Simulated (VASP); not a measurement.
# How smearing and k-mesh change a VASP run on NaHg2, part 3 of 4

A convergence test on NaHg2: the smearing and k-mesh. The atoms are off their equilibrium sites, so that forces can be compared too. The series runs use r2SCAN. The atoms of the start are displaced at random from the sites of a P6mm cell.

VASP 6.6.1; r2SCAN; plane waves and PAW (Na_pv, Hg).

Still holding for the runs below: This run has no spin polarisation. Its electron count is odd, so without a moment it is a metal by construction.

So far. Step 11 (Smearing: ISMEAR = 2, SIGMA = 0.5): Against the run before the energy at zero width moves by -0.10 meV an atom and the pressure by +0.22 GPa, after 15 cycles in 2.2 min. The entropy term T·S comes to 3.33 meV an atom in size. Step 12 (Smearing: ISMEAR = -5): Against the first of the series the energy at zero width moves by -4.52 meV an atom and the pressure by +0.47 GPa, after 15 cycles in 2.2 min.

## Step 14: K-mesh: 2 2 2

This step: r2SCAN; plane waves and PAW (Na_pv, Hg) (VASP 6.6.1).

The sum over the zone converges with the mesh, fast for insulators and slowly for metals.

Contents of INCAR:

```
SYSTEM = NaHg2
PREC = Accurate
ENCUT = 400
EDIFF = 1E-06
NELM = 100
ISMEAR = -1
SIGMA = 0.05
LREAL = .FALSE.
ALGO = Normal
METAGGA = R2SCAN
LASPH = .TRUE.
NBANDS = 21
LORBIT = 11
LWAVE = .FALSE.
LCHARG = .FALSE.
NCORE = 4
ISIF = 2
```

Contents of POSCAR:

```
NaHg2
1.0
    5.0290000000      0.0000000000      0.0000000000
   -2.5145000000      4.3552417556      0.0000000000
    0.0000000000      0.0000000000      3.2304000000
Na Hg
1 2
Direct
    0.0167380000      0.0123420000      0.0252820000
    0.3373890000      0.6696810000      0.4848040000
    0.6682240000      0.3434590000      0.5059680000
```

Contents of KPOINTS:

```
Automatic mesh
0
Gamma
2 2 2
0 0 0
```

Potentials, in the order of the species: Na_pv and Hg (PBE family, release 64).

The run is started by

```sh
mpirun -np 4 vasp_std
```

Output:

```text
[banner, memory and clock lines left out]
running    4 mpi-ranks, on    1 nodes
 distrk:  each k-point on    4 cores,    1 groups
 distr:  one band on    4 cores,    1 groups

 POSCAR found type information on POSCAR NaHg
 POSCAR found :  2 types and       3 ions
 [... a notice as in an earlier step ...]

 LDA part: xc-table for (None), standard interpolation
 POSCAR, INCAR and KPOINTS ok, starting setup
 FFT: planning ... GRIDC
 FFT: planning ... GRID_SOFT
 FFT: planning ... GRID
 WAVECAR not read
 entering main loop
       N       E                     dE             d eps       ncg     rms          rms(c)
DAV:   1     0.132422049336E+03    0.13242E+03   -0.13132E+04   336   0.137E+03
DAV:   2    -0.101594961711E+03   -0.23402E+03   -0.22162E+03   341   0.382E+02
DAV:   3    -0.110765943059E+03   -0.91710E+01   -0.90768E+01   396   0.846E+01
DAV:   4    -0.110859534505E+03   -0.93591E-01   -0.93566E-01   366   0.811E+00
DAV:   5    -0.110860781530E+03   -0.12470E-02   -0.12470E-02   381   0.905E-01    0.505E+00
DAV:   6    -0.102235444448E+03    0.86253E+01   -0.54236E+00   336   0.239E+01    0.670E+00
DAV:   7    -0.102219839257E+03    0.15605E-01   -0.97755E-02   336   0.342E+00    0.412E+00
DAV:   8    -0.102236178535E+03   -0.16339E-01   -0.89534E-02   336   0.287E+00    0.378E-01
DAV:   9    -0.102236867901E+03   -0.68937E-03   -0.58049E-03   366   0.726E-01    0.218E-01
DAV:  10    -0.102236767240E+03    0.10066E-03   -0.39977E-03   341   0.606E-01    0.656E-02
DAV:  11    -0.102236758149E+03    0.90912E-05   -0.16798E-04   341   0.124E-01    0.218E-02
DAV:  12    -0.102236749115E+03    0.90339E-05   -0.13273E-05   391   0.361E-02    0.747E-03
DAV:  13    -0.102236742100E+03    0.70147E-05   -0.51710E-06   346   0.244E-02    0.294E-03
DAV:  14    -0.102236739020E+03    0.30798E-05   -0.42277E-07   183   0.665E-03    0.109E-03
DAV:  15    -0.102236738749E+03    0.27106E-06   -0.21191E-08   173   0.151E-03
   1 F= -.10223674E+03 E0= -.10222590E+03  d E =-.216766E-01
```

Elapsed: 18 s, on 4 MPI ranks of AMD EPYC 7R43, shared host; peak memory 0.32 GiB.

OUTCAR, selected parts (step 14):

```text
   k-points           NKPTS =      8   k-points in BZ     NKDIM =      8   number of bands    NBANDS=     21

   NELECT =      31.0000    total number of electrons

 E-fermi :   2.2289

 k-point     1 :       0.0000    0.0000    0.0000
  band No.  band energies     occupation
    ...
     10      -5.1370      2.00000
     11      -4.9761      2.00000
     12      -4.9206      2.00000
     13      -4.3841      2.00000
     14      -4.3313      2.00000
     15       2.4046      0.05785
     16       3.5699      0.00000
     17       3.7174      0.00000
     18       6.2859      0.00000
     19       6.4685      0.00000
    ...

  Total       -3.3157474     -3.0415920      7.5201026      0.1691605      0.0178317      0.0097422
  in kB      -75.0830344    -68.8749556    170.2880398      3.8305333      0.4037888      0.2206070
  external PRESSURE =       8.7766833 kB  Pullay stress =       0.0000000 kB

 POSITION                                       TOTAL-FORCE (eV/Angst)
 -----------------------------------------------------------------------------------
      0.05314      0.05375      0.08167        -0.103353     -0.039185     -0.101469
      0.01282      2.91662      1.56611         0.043877      0.040251      0.070479
      2.49687      1.49585      1.63448         0.059477     -0.001066      0.030990
 -----------------------------------------------------------------------------------
    total drift:                               -0.028122      0.008835     -0.006239

  FREE ENERGIE OF THE ION-ELECTRON SYSTEM (eV)
  ---------------------------------------------------
  free  energy   TOTEN  =      -102.2367387494 eV

  energy  without entropy=     -102.2150621504  energy(sigma->0) =     -102.22590045

[... 6 parts as in an earlier step ...]

[... 10 further parts left out ...]
```

This step gave:

```
irreducible k-points    : 8
free energy (TOTEN)     : -102.2367 eV
energy at zero smearing : -102.2259 eV
Fermi energy            : 2.229 eV
pressure                : 0.8777 GPa
```

The series starts at -34.0753 eV an atom and 0.88 GPa, after 15 cycles in 18 s.

## Step 15: K-mesh: 2 2 3

INCAR is that of step 14.

POSCAR is that of step 14.

Contents of KPOINTS:

```
Automatic mesh
0
Gamma
2 2 3
0 0 0
```

The run is started by

```sh
mpirun -np 4 vasp_std
```

Output:

```text
[... set-up lines as in an earlier step ...]
 entering main loop
       N       E                     dE             d eps       ncg     rms          rms(c)
DAV:   1     0.133480951988E+03    0.13348E+03   -0.13037E+04   336   0.134E+03
DAV:   2    -0.101496424347E+03   -0.23498E+03   -0.22222E+03   354   0.381E+02
DAV:   3    -0.110888215277E+03   -0.93918E+01   -0.93005E+01   401   0.857E+01
DAV:   4    -0.110976717262E+03   -0.88502E-01   -0.88452E-01   366   0.812E+00
[...]
DAV:  13    -0.102289509956E+03    0.31535E-04   -0.88244E-06   341   0.216E-02    0.564E-03
DAV:  14    -0.102289516973E+03   -0.70171E-05   -0.46864E-07   208   0.605E-03    0.151E-03
DAV:  15    -0.102289516463E+03    0.51049E-06   -0.10022E-07   168   0.308E-03
   1 F= -.10228952E+03 E0= -.10226977E+03  d E =-.394830E-01
```

Wall time 17 s (4 MPI ranks); peak memory 0.34 GiB.

From OUTCAR (step 15):

```text
  Total       -0.4684099     -0.7197512      1.0155083     -0.1258465      0.0133770      0.0134862
  in kB      -10.6068501    -16.2983172     22.9955521     -2.8497167      0.3029147      0.3053870
  external PRESSURE =      -1.3032051 kB  Pullay stress =       0.0000000 kB

 POSITION                                       TOTAL-FORCE (eV/Angst)
 -----------------------------------------------------------------------------------
      0.05314      0.05375      0.08167        -0.102324     -0.036976     -0.089194
      0.01282      2.91662      1.56611        -0.091473      0.149203     -0.037617
      2.49687      1.49585      1.63448         0.193796     -0.112227      0.126811
 -----------------------------------------------------------------------------------
    total drift:                               -0.028051      0.008847     -0.009851

  FREE ENERGIE OF THE ION-ELECTRON SYSTEM (eV)
  ---------------------------------------------------
  free  energy   TOTEN  =      -102.2895164628 eV

  energy  without entropy=     -102.2500334336  energy(sigma->0) =     -102.26977495

[... 2 parts as in an earlier step ...]

[... 1 further part left out ...]
[key lines of the parts left out:]
E-fermi :   3.4789
```

Against the run before the energy moves by -14.62 meV an atom and the pressure by -1.01 GPa, after 15 cycles in 17 s.

## Step 16: K-mesh: 3 3 4

Changes to INCAR since step 15:

```diff
@@ -15,3 +15,3 @@
 LCHARG = .FALSE.
-NCORE = 4
+KPAR = 4
 ISIF = 2
```

POSCAR is that of step 15.

Contents of KPOINTS:

```
Automatic mesh
0
Gamma
3 3 4
0 0 0
```

The run is started by

```sh
mpirun -np 4 vasp_std
```

Output:

```text
[... set-up lines as in an earlier step ...]
 entering main loop
       N       E                     dE             d eps       ncg     rms          rms(c)
DAV:   1     0.130442548490E+03    0.13044E+03   -0.13100E+04   798   0.136E+03
DAV:   2    -0.102101145896E+03   -0.23254E+03   -0.21982E+03   836   0.377E+02
DAV:   3    -0.111693174499E+03   -0.95920E+01   -0.94910E+01   918   0.848E+01
DAV:   4    -0.111783042856E+03   -0.89868E-01   -0.89840E-01   853   0.831E+00
[...]
DAV:  13    -0.103157007787E+03    0.36119E-05   -0.74526E-07   502   0.790E-03    0.300E-03
DAV:  14    -0.103157004181E+03    0.36065E-05   -0.37220E-07   414   0.706E-03    0.301E-04
DAV:  15    -0.103157003747E+03    0.43425E-06   -0.32397E-08   414   0.140E-03
   1 F= -.10315700E+03 E0= -.10315616E+03  d E =-.168174E-02
```

The job ended after 40 s (4 MPI ranks; peak memory 0.58 GiB; 2.6 min of CPU time).

OUTCAR, selected parts (step 16):

```text
  Total       -0.4121098     -0.5687442      1.7994484     -0.0842667      0.0044438      0.0136347
  in kB       -9.3319690    -12.8788577     40.7473887     -1.9081680      0.1006273      0.3087497
  external PRESSURE =       6.1788540 kB  Pullay stress =       0.0000000 kB

 POSITION                                       TOTAL-FORCE (eV/Angst)
 -----------------------------------------------------------------------------------
      0.05314      0.05375      0.08167        -0.097032     -0.034611     -0.092335
      0.01282      2.91662      1.56611        -0.083667      0.137724      0.096185
      2.49687      1.49585      1.63448         0.180699     -0.103113     -0.003850
 -----------------------------------------------------------------------------------
    total drift:                               -0.028924      0.009450     -0.002119

  FREE ENERGIE OF THE ION-ELECTRON SYSTEM (eV)
  ---------------------------------------------------
  free  energy   TOTEN  =      -103.1570037467 eV

  energy  without entropy=     -103.1553220053  energy(sigma->0) =     -103.15616288

[... 1 part as in an earlier step ...]

[... 2 further parts left out ...]
[key lines of the parts left out:]
E-fermi :   2.7223
```

Against the run before the energy moves by -295.46 meV an atom and the pressure by +0.75 GPa, after 15 cycles in 40 s.

## Step 17: K-mesh: 4 4 5

INCAR is that of step 16.

POSCAR is that of step 16.

Contents of KPOINTS:

```
Automatic mesh
0
Gamma
4 4 5
0 0 0
```

The run is started by

```sh
mpirun -np 4 vasp_std
```

Output:

```text
[... set-up lines as in an earlier step ...]
 entering main loop
       N       E                     dE             d eps       ncg     rms          rms(c)
DAV:   1     0.135239283899E+03    0.13524E+03   -0.13170E+04  1777   0.136E+03
DAV:   2    -0.101866589569E+03   -0.23711E+03   -0.22421E+03  1789   0.382E+02
DAV:   3    -0.111522229306E+03   -0.96556E+01   -0.95300E+01  2062   0.862E+01
DAV:   4    -0.111612776820E+03   -0.90548E-01   -0.90524E-01  1894   0.824E+00
[...]
DAV:  13    -0.102986973435E+03    0.93567E-05   -0.76669E-07  1254   0.800E-03    0.325E-03
DAV:  14    -0.102986971341E+03    0.20939E-05   -0.42374E-07   982   0.744E-03    0.492E-04
DAV:  15    -0.102986970378E+03    0.96362E-06   -0.39083E-08   937   0.143E-03
   1 F= -.10298697E+03 E0= -.10298027E+03  d E =-.134055E-01
```

Run time: 71 s. Hardware: 4 MPI ranks; peak memory 0.63 GiB; 4.7 min of CPU time.

Parts of OUTCAR (step 17):

```text
  Total        0.4256247      0.1593615      1.2406337     -0.1380651      0.0101975      0.0149670
  in kB        9.6380072      3.6086422     28.0933773     -3.1263971      0.2309150      0.3389181
  external PRESSURE =      13.7800089 kB  Pullay stress =       0.0000000 kB

 POSITION                                       TOTAL-FORCE (eV/Angst)
 -----------------------------------------------------------------------------------
      0.05314      0.05375      0.08167        -0.093067     -0.032463     -0.084652
      0.01282      2.91662      1.56611        -0.084717      0.135590      0.075284
      2.49687      1.49585      1.63448         0.177784     -0.103128      0.009368
 -----------------------------------------------------------------------------------
    total drift:                               -0.028836      0.009366     -0.004948

  FREE ENERGIE OF THE ION-ELECTRON SYSTEM (eV)
  ---------------------------------------------------
  free  energy   TOTEN  =      -102.9869703776 eV

  energy  without entropy=     -102.9735648335  energy(sigma->0) =     -102.98026761

[... 1 part as in an earlier step ...]

[... 2 further parts left out ...]
[key lines of the parts left out:]
E-fermi :   2.5817
```

Against the run before the energy moves by +58.63 meV an atom and the pressure by +0.76 GPa, after 15 cycles in 71 s.

## Step 18: K-mesh: 5 5 6

INCAR is that of step 17.

POSCAR is that of step 17.

Contents of KPOINTS:

```
Automatic mesh
0
Gamma
5 5 6
0 0 0
```

The run is started by

```sh
mpirun -np 4 vasp_std
```

Output:

```text
[... set-up lines as in an earlier step ...]
 entering main loop
       N       E                     dE             d eps       ncg     rms          rms(c)
DAV:   1     0.134609788992E+03    0.13461E+03   -0.13088E+04  3208   0.137E+03
DAV:   2    -0.102111243303E+03   -0.23672E+03   -0.22358E+03  3245   0.381E+02
DAV:   3    -0.111668436568E+03   -0.95572E+01   -0.94610E+01  3748   0.861E+01
DAV:   4    -0.111757796916E+03   -0.89360E-01   -0.89344E-01  3387   0.816E+00
[...]
DAV:  13    -0.103116690900E+03    0.35294E-05   -0.17484E-06  2866   0.111E-02    0.385E-03
DAV:  14    -0.103116685909E+03    0.49909E-05   -0.68895E-07  1816   0.924E-03    0.467E-04
DAV:  15    -0.103116686369E+03   -0.46055E-06   -0.35989E-08  1806   0.147E-03
   1 F= -.10311669E+03 E0= -.10311298E+03  d E =-.741957E-02
```

The job ended after 1.9 min (4 MPI ranks; peak memory 0.72 GiB).

From OUTCAR (step 18):

```text
  Total        0.6380033      0.4316729     -0.0780332     -0.1040706      0.0100243      0.0144590
  in kB       14.4471865      9.7749642     -1.7670127     -2.3566143      0.2269948      0.3274161
  external PRESSURE =       7.4850460 kB  Pullay stress =       0.0000000 kB

 POSITION                                       TOTAL-FORCE (eV/Angst)
 -----------------------------------------------------------------------------------
      0.05314      0.05375      0.08167        -0.096206     -0.033857     -0.089216
      0.01282      2.91662      1.56611        -0.082769      0.137822      0.065861
      2.49687      1.49585      1.63448         0.178975     -0.103965      0.023355
 -----------------------------------------------------------------------------------
    total drift:                               -0.029642      0.009766     -0.002921

  FREE ENERGIE OF THE ION-ELECTRON SYSTEM (eV)
  ---------------------------------------------------
  free  energy   TOTEN  =      -103.1166863691 eV

  energy  without entropy=     -103.1092667960  energy(sigma->0) =     -103.11297658

[... 1 part as in an earlier step ...]

[... 2 further parts left out ...]
[key lines of the parts left out:]
E-fermi :   2.4862
```

Against the run before the energy moves by -44.24 meV an atom and the pressure by -0.63 GPa, after 15 cycles in 1.9 min.

## Step 19: K-mesh: 6 6 8

INCAR is that of step 18.

POSCAR is that of step 18.

Contents of KPOINTS:

```
Automatic mesh
0
Gamma
6 6 8
0 0 0
```

The run is started by

```sh
mpirun -np 4 vasp_std
```

Output:

```text
[... set-up lines as in an earlier step ...]
 entering main loop
       N       E                     dE             d eps       ncg     rms          rms(c)
DAV:   1     0.133149703039E+03    0.13315E+03   -0.13115E+04  6263   0.136E+03
DAV:   2    -0.102188373569E+03   -0.23534E+03   -0.22255E+03  6319   0.380E+02
DAV:   3    -0.111624102918E+03   -0.94357E+01   -0.93436E+01  7262   0.853E+01
DAV:   4    -0.111712096752E+03   -0.87994E-01   -0.87968E-01  6581   0.808E+00
[...]
DAV:  13    -0.103073092928E+03    0.17853E-05   -0.18641E-06  5438   0.118E-02    0.400E-03
DAV:  14    -0.103073088564E+03    0.43639E-05   -0.62790E-07  3488   0.892E-03    0.742E-04
DAV:  15    -0.103073088485E+03    0.79852E-07   -0.54270E-08  3278   0.193E-03
   1 F= -.10307309E+03 E0= -.10307040E+03  d E =-.537325E-02
```

It took 3.7 min on 4 MPI ranks; peak memory 0.94 GiB.

(Continued in part 4 of 4.)

[Lines on the potential files, build, host, timing and source positions are cut from VASP's logs without a mark.]

[Logs are printed without paths, hosts, clocks, repeated set-up lines and the standing remarks that a program may print on its own settings, such as how far it seeks lower states.]

[Hosts, paths, dates, database ids (printed as entryN), source tags and the programs' standing remarks are cut or masked in the printed files.]

[A measured line is paired with the nearest computed mode of its activity, which favours agreement.]

[In band tables of VASP the shares of atoms and orbitals are scaled to a sum of 1 inside the atoms' spheres.]
